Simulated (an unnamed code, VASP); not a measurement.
**WS2 in two plane-wave programs**

Aim: how closely do two programs agree when they are given the same cell, functional and k mesh? The cell is generated by rule, not measured, and may not be a known phase. Of the first pair: The structure shown is the start of the unnamed-code relaxation below; VASP solves that cell, so the two are compared at the walk's first step.

Main program and level: unnamed code; plane waves, with VASP 6.6.1 beside it; r2SCAN with D3(BJ).

## (1) The starting structure

The structure is trigonal, space group R3m (No. 160). The conventional cell has a = 3.235 Å, b = 3.235 Å, c = 18.500 Å, α = 90.00°, β = 90.00°, γ = 120.00°. S has 3 W at 2.44 Å nearest. Nearest to S lie 3 W at 2.44 Å. Nearest to W lie 6 S at 2.44 Å. Farther neighbours and most contacts between anions are not listed.

## (2) the unnamed code: relaxation, r2SCAN with D3(BJ)

The unnamed code runs on its default PAW (the set named soft_2) files.

The two programs are compared at the cell with which this relaxation starts, whose forces are those of its first step.

Contents of input.yaml:

```yaml
crystal:
  lattice:
    - [3.235, 0.0, 0.0]
    - [-1.6175, 2.8015921812, 0.0]
    - [0.0, 0.0, 18.5]
  atoms:
    - { symbol: S, position: [0.3333333333, 0.6666666667, 0.0] }
    - { symbol: W, position: [0.0, 0.0, 0.0848648649] }
    - { symbol: S, position: [0.3333333333, 0.6666666667, 0.1697297297] }
    - { symbol: S, position: [0.0, 0.0, 0.3333333333] }
    - { symbol: W, position: [0.6666666667, 0.3333333333, 0.4181981982] }
    - { symbol: S, position: [0.0, 0.0, 0.5030630631] }
    - { symbol: S, position: [0.6666666667, 0.3333333333, 0.6666666667] }
    - { symbol: W, position: [0.3333333333, 0.6666666667, 0.7515315315] }
    - { symbol: S, position: [0.6666666667, 0.3333333333, 0.8363963964] }
kpoints:
  mp_grid: { grid: [8, 8, 2] }
scf:
  occupations: { method: fixed }
  max_iter: 120
hamiltonian:
  xc: r2scan
  dispersion: d3bj
output: {}
relax:
  f_tol: 0.01
  max_steps: 40
  cell: { fix: [a, b, angles] }
```

Run with:

```
$ dft run input.yaml --threads 4 --pin off --max-ram 10240MiB --backend cpu --events-out ev --progress --plain --runs-dir out
```

Numbers of over 12 decimals in the logs are rounded to 6 here.

What it wrote:

```text
Warning: the engine holds no damping parameters fitted to this dispersion correction and functional, so the run takes those fitted to r2scan beside the three-body term, which d3bj leaves out (hamiltonian.dispersion, under Limitations)
Engine: dft, x86_64-unknown-linux-gnu
Pseudopotentials: kind: paw
Pseudopotential: S, paw, valence charge 6, recommended cutoff 500 eV (meta_gga), S.paw
Pseudopotential: W, paw, valence charge 14, recommended cutoff 500 eV (meta_gga), W.paw
Functional definition: r2SCAN
  parameter k0 = 0.174
  parameter k1 = 0.065
  parameter a1 = 4.9479
  exchange = r2scan_x(k0 = k0, k1 = k1, a1 = a1)
  correlation = r2scan_c
Crystal: 9 atoms, lattice volume = 167.668 Å³
Basis set: ecut = 500 eV, 4189 PW (Γ), exchange–correlation on 96×96×540 points (64 copies of the dense FFT grid, shifted against one another)
Bands: 48, of which v1, the nominal top of the filled ones, is band 39 counted from 1 (38 counted from 0)
Symmetry: 18 space group operations
Space group: R3m (ITA 160), of the structure as read, at distance tolerance 5.5e-5 Å
k-points: 20 of 128 (time reversal used)
Non-local potential: S, projectors of the file, l = 0: 2, l = 1: 2, l = 2: 2
Non-local potential: W, projectors of the file, l = 0: 3, l = 1: 2, l = 2: 2, l = 3: 1
PAW form: soft (Blöchl's): semilocal exchange-correlation on the pseudo side does not see the compensation charge
PAW frozen core: S, regenerated for the run's functional (the file was generated under x = pbe(κ = 0.804, μ = 0.219515), c = pbe(β = 0.066725))
PAW frozen core: W, regenerated for the run's functional (the file was generated under x = pbe(κ = 0.804, μ = 0.219515), c = pbe(β = 0.066725))
PAW one-centre angular grid: S, 302 points (default); XC on 160 Gauss nodes
PAW one-centre angular grid: W, 590 points (default); XC on 160 Gauss nodes
Initial density: superposition of atomic densities (neutral atoms: chi_scale 0, normalization atom), corrected by the library's trained network
Initial wavefunctions: pseudopotential atomic-orbital guess
Functional: x = r2scan, c = r2scan; τ floored in thin density (d = 2e-4 eV/Å³)
SCF iter   1: F=—  HF=-36636.309375 eV  |F-HF|=—  |Δ(HF+E_count)|=         —  Δρ=7.36e-3  dr2=5.07e-2  dr2_τ=2.09e-1  ethr=1.77e-3  ⟨swp⟩=5.0  Hψ=3546  notcnv=0  defer=101
preconditioner: auto → Resta (q_TF=auto, 2.402 Å⁻¹)  ε∞=7.0  [insulator: Δε(μ)=1.207 eV  Ē_g=8.589 eV  n_scr=44 (ndim 8)  ℏωp=21.1 eV  f_vac=0.018  ε∞_Penn≈7.0]
SCF iter   2: F=—  HF=-36636.497533 eV  |F-HF|=—  |Δ(HF+E_count)|=   1.88e-1  Δρ=4.43e-3  dr2=2.42e-2  dr2_τ=2.29e-3  ethr=6.50e-5  ⟨swp⟩=2.4  Hψ=1723  notcnv=0  defer=130
SCF iter   3: F=—  HF=-36636.504325 eV  |F-HF|=—  |Δ(HF+E_count)|=   6.79e-3  Δρ=2.39e-3  dr2=4.82e-3  dr2_τ=5.64e-4  ethr=3.10e-5  ⟨swp⟩=2.2  Hψ=1256  notcnv=0  defer=134
SCF iter   4: F=—  HF=-36636.508002 eV  |F-HF|=—  |Δ(HF+E_count)|=   3.68e-3  Δρ=9.90e-4  dr2=1.01e-3  dr2_τ=5.99e-5  ethr=6.18e-6  ⟨swp⟩=2.5  Hψ=1502  notcnv=0  defer=134
SCF iter   5: F=—  HF=-36636.508617 eV  |F-HF|=—  |Δ(HF+E_count)|=   6.15e-4  Δρ=1.89e-4  dr2=5.48e-5  dr2_τ=3.22e-6  ethr=1.30e-6  ⟨swp⟩=2.0  Hψ=1337  notcnv=0  defer=134
SCF iter   6: F=—  HF=-36636.508750 eV  |F-HF|=—  |Δ(HF+E_count)|=   1.33e-4  Δρ=3.15e-5  dr2=2.31e-6  dr2_τ=1.33e-7  ethr=7.03e-8  ⟨swp⟩=2.0  Hψ=1444  notcnv=0  defer=65
SCF iter   7: F=—  HF=-36636.508751 eV  |F-HF|=—  |Δ(HF+E_count)|=   5.94e-7  Δρ=7.98e-6  dr2=1.69e-7  dr2_τ=1.07e-8  ethr=2.96e-9  ⟨swp⟩=2.1  Hψ=1620  notcnv=0  defer=66
SCF iter   8: F=-36636.508751 eV  HF=-36636.508751 eV  |F-HF|=1.51e-9  |Δ(HF+E_count)|=   2.75e-8  Δρ=2.06e-6  dr2=9.01e-9  dr2_τ=4.34e-10  ethr=1.28e-10  ⟨swp⟩=4.2  Hψ=3201  notcnv=0
SCF 1 converged in 8 iterations: F = -36636.508751 eV  dr2 = 9.01e-9
  greatest PAW one-centre occupation: 0.999 electrons in one spin orbital (limit 2), on the W atom at site 7 (counted from 0), in its partial waves of l = 0
relax step   1: F+E_penalty+E_count = -36636.50875082 eV  Δ(F+E_penalty+E_count) = +0.000e0 eV  max|allowed force component| = 6.546e-1 eV/Å  Δτ_max = 0.0000 Å  P = -7.125 GPa  Ω = 167.668 Å³  fix = [a, b, alpha, beta, gamma]  reactions: a -7.863, b -7.863 GPa  (8 SCF iters, dr2 threshold 1.00e-7 eV, accepted)
[...]
relax step   4: F+E_penalty+E_count = -36636.57187801 eV  Δ(F+E_penalty+E_count) = -4.060e-4 eV  max|allowed force component| = 8.011e-3 eV/Å  Δτ_max = 0.0097 Å  P = -4.083 GPa  Ω = 166.867 Å³  energy of the carried Pulay correction = +2.159e-4 eV  fix = [a, b, alpha, beta, gamma]  reactions: a -6.065, b -6.065 GPa  (7 SCF iters, dr2 threshold 2.94e-8 eV, accepted)
[...]
relax step   5: F+E_penalty+E_count = -36636.57196843 eV  Δ(F+E_penalty+E_count) = -9.042e-5 eV  max|allowed force component| = 1.644e-5 eV/Å  Δτ_max = 0.0012 Å  P = -4.026 GPa  Ω = 166.689 Å³  energy of the carried Pulay correction = +2.640e-4 eV  fix = [a, b, alpha, beta, gamma]  reactions: a -6.037, b -6.037 GPa  (6 SCF iters, dr2 threshold 3.58e-8 eV, accepted)
[...]
relax step   6: F+E_penalty+E_count = -36636.57173524 eV  Δ(F+E_penalty+E_count) = +2.332e-4 eV  max|allowed force component| = 1.400e-5 eV/Å  Δτ_max = 0.0000 Å  P = -4.027 GPa  Ω = 166.689 Å³  fix = [a, b, alpha, beta, gamma]  reactions: a -6.036, b -6.036 GPa  stress off target by 8.24e-3 GPa on what of the cell is left free  SCF on the basis re-selected at this cell (its energy is not comparable with the rows above)  (4 SCF iters)
basis re-selected at this cell: Δ(F+E_penalty+E_count) = +2.332e-4 eV, ΔP = -0.001 GPa vs the last step (what re-selecting the basis moved, of the pressure what is left beyond the Pulay correction that the steps carried, after the strain that the cell walked since its last selection, with what the two solves' SCF thresholds leave and, on support functions, any second-order correction that the steps lacked; it is no m [...]
SCF converged after 4 iterations
Free energy (F): -36636.571735 eV
Harris-Foulkes:  -36636.571735 eV  (|F-HF|=0.00e0)
Internal energy: -36636.571735 eV  (E = F + TS)
E sigma→0 (E₀):  -36636.571735 eV
Fermi energy:    11.129730 eV
--- Per-component energies (eV) ---
  E_band       = -672.405331
  E_kinetic    = 1994.777882
  E_local      = -5319.343767  (includes V_loc(G=0)·N_el)
  E_nonlocal   = 173.256467
  E_hartree    = 2094.971829
  E_xc         = -1298.085663
  E_vxc        = -1347.135385  (∫ρ·V_xc dr)
  E_paw        = -29436.334753  (= ΣΔE_a)
  E_vpaw       = -430.515185  (= ΣTr[D̂ρ^β])
  E_aug_tail   = -0.000140  (compensation charges beyond the density's cutoff)
  E_vtau       = 66.611432  (kinetic-family band-sum trace: ∫τ·v_τ [+ j·A + Jᵃ·Aᵃ] dr)
  E_ewald      = -4841.642054
  E_disp       = -1.749089  (pairwise vdW)
  E_core_change = -2.422447  (= ΣΔE_core)
  E_smearing   = -0.000000  (= −TS)
  E_closure    = -0.000000  (closes the sum)
  Σ components = -36636.571735   (vs F -36636.571735, Δ=0.00e0)
--- Forces (eV/Å), atoms counted from 1 ---
  atom   1  S      0.00000000     0.00000000     0.00000278
  atom   2  W      0.00000000    -0.00000000     0.00001559
  atom   3  S     -0.00000000     0.00000000    -0.00001182
  atom   4  S      0.00000000     0.00000000     0.00000278
  atom   5  W     -0.00000000    -0.00000000     0.00001559
  atom   6  S     -0.00000000     0.00000000    -0.00001182
  atom   7  S     -0.00000000     0.00000000     0.00000278
  atom   8  W      0.00000000    -0.00000000     0.00001559
  atom   9  S      0.00000000     0.00000000    -0.00001182
  max |Σ_I F_I| component: 1.97e-5 eV/Å
--- Stress (GPa, compression-positive) ---
       -6.036416       0.000000       0.000000
       -0.000000      -6.036416      -0.000000
        0.000000      -0.000000      -0.008239
  P = ⅓ Tr σ = -4.0270 GPa (-40.270 kbar)
--- Relaxed structure (5 steps of the walk, 5 accepted, 1 SCFs on fresh bases) ---
  F+E_penalty+E_count = -36636.57173524 eV   max|allowed force component| = 1.400e-5 eV/Å   (the final SCF, on the basis selected at the relaxed cell)
  cell:  # Å, volume = 166.6886 Å³
    - [3.235000, 0, 0]
    - [-1.617500, 2.801592, 0]
    - [0, 0, 18.391909]
  atoms:
    - { symbol: S, position: [0.333333, 0.666667, 0.00125971] }
    - { symbol: W, position: [0, 0, 0.084852] }
    - { symbol: S, position: [0.333333, 0.666667, 0.168483] }
    - { symbol: S, position: [0, 0, 0.334593] }
    - { symbol: W, position: [0.666667, 0.333333, 0.418185] }
    - { symbol: S, position: [0, 0, 0.501816] }
    - { symbol: S, position: [0.666667, 0.333333, 0.667926] }
    - { symbol: W, position: [0.333333, 0.666667, 0.751519] }
    - { symbol: S, position: [0.666667, 0.333333, 0.835150] }
```

It took 17 s on 4 threads of Intel Xeon 6975P-C (Granite Rapids), shared host; peak memory 0.86 GiB.

## (3) VASP: single point, r2SCAN with D3(BJ), start cell, pair 1

The same cell, functional and mesh now go to VASP, with its own data sets.

Lines of VASP's logs that name or quote its potential files are left out.

Contents of INCAR:

```
SYSTEM = WS2
PREC = Accurate
ENCUT = 580
EDIFF = 1E-06
NELM = 120
ISMEAR = 0
SIGMA = 0.01
LREAL = .FALSE.
ALGO = Normal
METAGGA = R2SCAN
IVDW = 12
VDW_S6 = 1
VDW_S8 = 0.78981345
VDW_A1 = 0.49484001
VDW_A2 = 5.73083694
LASPH = .TRUE.
NBANDS = 36
LORBIT = 11
LWAVE = .FALSE.
LCHARG = .FALSE.
ISIF = 2
GGA_COMPAT = .FALSE.
EFERMI = MIDGAP
LMIXTAU = .TRUE.
KPAR = 2
```

Contents of POSCAR:

```
WS2
1.0
    3.2350000000      0.0000000000      0.0000000000
   -1.6175000000      2.8015920000      0.0000000000
    0.0000000000      0.0000000000     18.5000000000
S W
6 3
Direct
    0.3333333333      0.6666666667      0.0000000000
    0.3333333333      0.6666666667      0.1697297297
    0.0000000000      0.0000000000      0.3333333514
    0.0000000000      0.0000000000      0.5030630811
    0.6666666667      0.3333333333      0.6666666486
    0.6666666667      0.3333333333      0.8363963784
    0.0000000000      0.0000000000      0.0848648649
    0.6666666667      0.3333333333      0.4181982162
    0.3333333333      0.6666666667      0.7515315135
```

Contents of KPOINTS:

```
Automatic mesh
0
Gamma
8 8 2
0 0 0
```

Potentials, in the order of the species: S and W (PBE family, release 64).

Run with:

```
$ mpirun -np 2 vasp_std
```

What it wrote:

```text
[banner, memory and clock lines left out]
running    2 mpi-ranks, on    1 nodes
 distrk:  each k-point on    1 cores,    2 groups
 distr:  one band on    1 cores,    1 groups

 POSCAR found type information on POSCAR S W
 POSCAR found :  2 types and       9 ions
|                                                                             |
|               ----> ADVICE to this user running VASP <----                  |
|                                                                             |
|     You enforced a specific xc type in the INCAR file but a different       |
|     [... a line on the potential file left out ...]
|     I HOPE YOU KNOW WHAT YOU ARE DOING!                                     |
|                                                                             |

 LDA part: xc-table for (None), standard interpolation
 POSCAR, INCAR and KPOINTS ok, starting setup
 FFT: planning ... GRIDC
 FFT: planning ... GRID_SOFT
 FFT: planning ... GRID
 WAVECAR not read
 entering main loop
       N       E                     dE             d eps       ncg     rms          rms(c)
DAV:   1     0.165493484101E+03    0.16549E+03   -0.26296E+04  1440   0.149E+03
DAV:   2    -0.191497473980E+03   -0.35699E+03   -0.34303E+03  1900   0.305E+02
DAV:   3    -0.220106614316E+03   -0.28609E+02   -0.28253E+02  1832   0.828E+01
DAV:   4    -0.220999825578E+03   -0.89321E+00   -0.88820E+00  2064   0.153E+01
DAV:   5    -0.221024637890E+03   -0.24812E-01   -0.24773E-01  1932   0.228E+00    0.412E+01
DAV:   6    -0.219312466263E+03    0.17122E+01   -0.21033E+01  2036   0.188E+01    0.225E+01
DAV:   7    -0.215471681877E+03    0.38408E+01   -0.75606E+00  2000   0.139E+01    0.122E+01
DAV:   8    -0.214606210500E+03    0.86547E+00   -0.10054E+00  2068   0.569E+00    0.109E+00
DAV:   9    -0.214132032184E+03    0.47418E+00   -0.20079E-01  2008   0.223E+00    0.857E-01
DAV:  10    -0.213587156899E+03    0.54488E+00   -0.29812E-02  1792   0.123E+00    0.800E-01
DAV:  11    -0.212197819372E+03    0.13893E+01   -0.90023E-02  1668   0.180E+00    0.676E-01
DAV:  12    -0.211576121052E+03    0.62170E+00   -0.55986E-02  1584   0.175E+00    0.189E-01
DAV:  13    -0.211053659141E+03    0.52246E+00   -0.17109E-02  1708   0.858E-01    0.177E-01
DAV:  14    -0.210288201822E+03    0.76546E+00   -0.95075E-02  1488   0.211E+00    0.157E-01
[...]
DAV:  32    -0.210315139013E+03    0.59902E-04   -0.67764E-07   932   0.620E-03    0.843E-02
DAV:  33    -0.210315220260E+03   -0.81247E-04   -0.30561E-06  1344   0.131E-02    0.938E-02
DAV:  34    -0.210315535497E+03   -0.31524E-03   -0.34117E-05  1524   0.476E-02    0.626E-02
DAV:  35    -0.210315838137E+03   -0.30264E-03   -0.75265E-05  1480   0.700E-02    0.764E-02
DAV:  36    -0.210315803444E+03    0.34693E-04   -0.77508E-06  1768   0.153E-02    0.624E-02
DAV:  37    -0.210315831153E+03   -0.27709E-04   -0.41493E-06  1472   0.128E-02    0.376E-02
DAV:  38    -0.210315890130E+03   -0.58977E-04   -0.17434E-05  1520   0.339E-02    0.109E-02
DAV:  39    -0.210315889258E+03    0.87187E-06   -0.54602E-07   820   0.609E-03
   1 F= -.21205415E+03 E0= -.21205415E+03  d E =0.000000E+00
```

Parts of OUTCAR (step 3):

```text
ion  position               nearest neighbor table
   1  0.333  0.667  0.000-   7 2.44   7 2.44   7 2.44
   2  0.333  0.667  0.170-   7 2.44   7 2.44   7 2.44
   3  0.000  0.000  0.333-   8 2.44   8 2.44   8 2.44
   4  0.000  0.000  0.503-   8 2.44   8 2.44   8 2.44
   5  0.667  0.333  0.667-   9 2.44   9 2.44   9 2.44
   6  0.667  0.333  0.836-   9 2.44   9 2.44   9 2.44
   7  0.000  0.000  0.085-   2 2.44   1 2.44   2 2.44   2 2.44   1 2.44   1 2.44
   8  0.667  0.333  0.418-   3 2.44   4 2.44   3 2.44   3 2.44   4 2.44   4 2.44
   9  0.333  0.667  0.752-   5 2.44   6 2.44   5 2.44   6 2.44   5 2.44   6 2.44

  LATTYP: Found a hexagonal cell.
 ALAT       =     3.2350000000
 C/A-ratio  =     5.7187017002

 Subroutine GETGRP returns: Found  6 space group operations
 (whereof  6 operations were pure point group operations)

The static configuration has the point symmetry C_3v.

 Found     20 irreducible k-points:

   k-points           NKPTS =     20   k-points in BZ     NKDIM =     20   number of bands    NBANDS=     36

   dimension x,y,z NGX =    28 NGY =   28 NGZ =  150
   dimension x,y,z NGXF=    56 NGYF=   56 NGZF=  300

   ENCUT  =  580.0 eV  42.63 Ry    6.53 a.u.   6.35  6.35 36.33*2*pi/ulx,y,z

   NELECT =      54.0000    total number of electrons

 k-points in reciprocal lattice and weights: Automatic mesh
   0.00000000  0.00000000  0.00000000       0.008
   0.12500000  0.00000000  0.00000000       0.047
   0.25000000  0.00000000  0.00000000       0.047
   0.37500000  0.00000000  0.00000000       0.047
   0.50000000  0.00000000  0.00000000       0.023
   0.12500000  0.12500000  0.00000000       0.047
   0.25000000  0.12500000  0.00000000       0.094
   0.37500000  0.12500000  0.00000000       0.094
   0.25000000  0.25000000  0.00000000       0.047
[...]
0.25000000  0.25000000  0.50000000       0.047
   0.37500000  0.25000000  0.50000000       0.047

 average (electrostatic) potential at core
       1 -89.2960       2 -89.3018       3 -89.2960       4 -89.3019       5 -89.2961
       6 -89.3018       7 -46.4002       8 -46.4003       9 -46.4003

 E-fermi :   6.4062

 k-point     1 :       0.0000    0.0000    0.0000
  band No.  band energies     occupation
    ...
     23       3.2757      2.00000
     24       4.2775      2.00000
     25       4.7059      2.00000
     26       5.6682      2.00000
     27       5.6683      2.00000
     28       7.9055      0.00000
     29       7.9055      0.00000
     30       7.9584      0.00000
     31       7.9584      0.00000
     32       7.9584      0.00000
    ...

 k-point     2 :       0.1250    0.0000    0.0000
  band No.  band energies     occupation
    ...
     23       3.4442      2.00000
     24       4.3410      2.00000
     25       4.6561      2.00000
     26       5.2105      2.00000
     27       5.2319      2.00000
     28       7.5828      0.00000
     29       7.7721      0.00000
     30       7.7884      0.00000
     31       7.8308      0.00000
     32       7.9029      0.00000
    ...

 k-point     3 :       0.2500    0.0000    0.0000
  band No.  band energies     occupation
    ...
     23       3.2641      2.00000
     24       3.8310      2.00000
     25       4.2208      2.00000
     26       4.2397      2.00000
     27       4.3168      2.00000
     28       7.1796      0.00000
     29       7.4909      0.00000
     30       7.6402      0.00000
     31       7.6555      0.00000
     32       7.7248      0.00000
    ...

 Edisp (eV)   -1.73826

  Total      -9.08500    -9.08500    -6.69805     0.00000     0.00000    -0.00000
  in kB     -86.81295   -86.81294   -64.00417     0.00000     0.00000    -0.00000
  external pressure =      -79.21 kB  Pullay stress =        0.00 kB

  energy-cutoff  :      580.00
  volume of cell :      167.67
      direct lattice vectors                 reciprocal lattice vectors
     3.235000000  0.000000000  0.000000000     0.309119011  0.178469956  0.000000000
    -1.617500000  2.801592000  0.000000000     0.000000000  0.356939911  0.000000000
     0.000000000  0.000000000 18.500000000     0.000000000  0.000000000  0.054054054

 POSITION                                       TOTAL-FORCE (eV/Angst)
 -----------------------------------------------------------------------------------
     -0.00000      1.86773      0.00000        -0.000000      0.000000      0.726533
     -0.00000      1.86773      3.14000        -0.000000     -0.000000     -0.711996
      0.00000      0.00000      6.16667        -0.000000      0.000000      0.726533
      0.00000      0.00000      9.30667        -0.000000     -0.000000     -0.711996
      1.61750      0.93386     12.33333         0.000000     -0.000000      0.726533
      1.61750      0.93386     15.47333         0.000000      0.000000     -0.711996
      0.00000      0.00000      1.57000        -0.000000     -0.000000     -0.014537
      1.61750      0.93386      7.73667         0.000000      0.000000     -0.014537
     -0.00000      1.86773     13.90333         0.000000      0.000000     -0.014537
 -----------------------------------------------------------------------------------
    total drift:                               -0.000000      0.000002     -0.000319

  FREE ENERGIE OF THE ION-ELECTRON SYSTEM (eV)
  ---------------------------------------------------
  free  energy   TOTEN  =      -212.0541470280 eV

  energy  without entropy=     -212.0541470280  energy(sigma->0) =     -212.05414703

 total charge
# of ion       s       p       d       tot
------------------------------------------
    1        1.351   2.362   0.000   3.714
    2        1.351   2.362   0.000   3.714
    3        1.351   2.362   0.000   3.714
    4        1.351   2.362   0.000   3.714
    5        1.351   2.362   0.000   3.714
    6        1.351   2.362   0.000   3.714
    7        0.520   0.666   4.147   5.333
    8        0.520   0.666   4.147   5.333
    9        0.520   0.666   4.147   5.333
--------------------------------------------------
tot          9.669  16.172  12.442  38.283

[... 3 further parts left out ...]
```

This run has no spin polarisation, so a moment on W, if there is one, isn't seen. The data set W keeps the semicore shell frozen, which is cheaper and a little less accurate.

(Continued in part 2 of 2.)

[Lines on the potential files, build, host, timing and source positions are cut from VASP's logs without a mark.]

[Logs are printed without paths, hosts, clocks, repeated set-up lines and the standing remarks that a program may print on its own settings, such as how far it seeks lower states.]

[Hosts, paths, dates, database ids (printed as entryN), source tags and the programs' standing remarks are cut or masked in the printed files.]

[VASP runs that did not converge can be left out without a line of their own.]
